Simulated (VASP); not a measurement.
OSZICAR of a VASP run on MnSb (space group P6_3/mmc):

File OSZICAR:
```
       N       E                     dE             d eps       ncg     rms          rms(c)
DAV:   1     0.576028793793E+03    0.57603E+03   -0.28421E+04  2368   0.994E+02
DAV:   2    -0.182512977924E+02   -0.59428E+03   -0.56169E+03  2346   0.335E+02
DAV:   3    -0.598139872533E+02   -0.41563E+02   -0.39957E+02  2320   0.998E+01
DAV:   4    -0.609559637744E+02   -0.11420E+01   -0.11362E+01  2263   0.154E+01
DAV:   5    -0.609753307617E+02   -0.19367E-01   -0.19362E-01  2339   0.244E+00    0.218E+01
DAV:   6    -0.629697909368E+02   -0.19945E+01   -0.60704E+01  2164   0.546E+01    0.291E+01
DAV:   7    -0.566623217206E+02    0.63075E+01   -0.26265E+01  2149   0.399E+01    0.933E+00
DAV:   8    -0.569649839698E+02   -0.30266E+00   -0.15945E+00  2135   0.452E+00    0.393E+00
DAV:   9    -0.569619818904E+02    0.30021E-02   -0.37471E-01  2208   0.395E+00    0.141E+00
DAV:  10    -0.569701835610E+02   -0.82017E-02   -0.29411E-02  2155   0.101E+00    0.808E-01
DAV:  11    -0.569715572246E+02   -0.13737E-02   -0.17323E-03  2379   0.232E-01    0.396E-01
DAV:  12    -0.569722605256E+02   -0.70330E-03   -0.39604E-04  2345   0.134E-01    0.226E-01
DAV:  13    -0.569725044323E+02   -0.24391E-03   -0.91642E-04  2246   0.187E-01    0.138E-01
DAV:  14    -0.569726619536E+02   -0.15752E-03   -0.23718E-04  2208   0.955E-02    0.532E-02
DAV:  15    -0.569726719512E+02   -0.99976E-05   -0.17947E-04  2234   0.802E-02    0.301E-02
DAV:  16    -0.569726738611E+02   -0.19099E-05   -0.15447E-05  1901   0.252E-02    0.153E-02
DAV:  17    -0.569726732454E+02    0.61568E-06   -0.26949E-06  1435   0.102E-02
   1 F= -.56972673E+02 E0= -.56967981E+02  d E =-.140760E-01  mag=    12.7711
```

### Question
Which electronic solver shows in the log?

### Answer
It is blocked Davidson (ALGO = Normal, or the opening steps of other solvers). The INCAR had ALGO = Normal.

### Question
How was spin treated?

### Answer
Collinear spin (ISPIN = 2): the summary line carries one mag value, 12.77 μB in the cell.

### Question
Can the final energy be trusted as converged?

### Answer
Self-consistency was reached. It stopped with EDIFF = 1E-6, NELM = 100 (LDA (Ceperley-Alder, Perdew-Zunger), plane waves, VASP's LDA PAW potentials (set 64)).  The moments were started parallel, and other spin orders were not tried in this run.

The structure was generated: MnSb was put into an ordered model structure, which need not be its known phase. The cell was not relaxed at this level. The k-mesh is coarse (spacing up to 0.38 per Å, 2π included), so the numbers may not be converged in it.
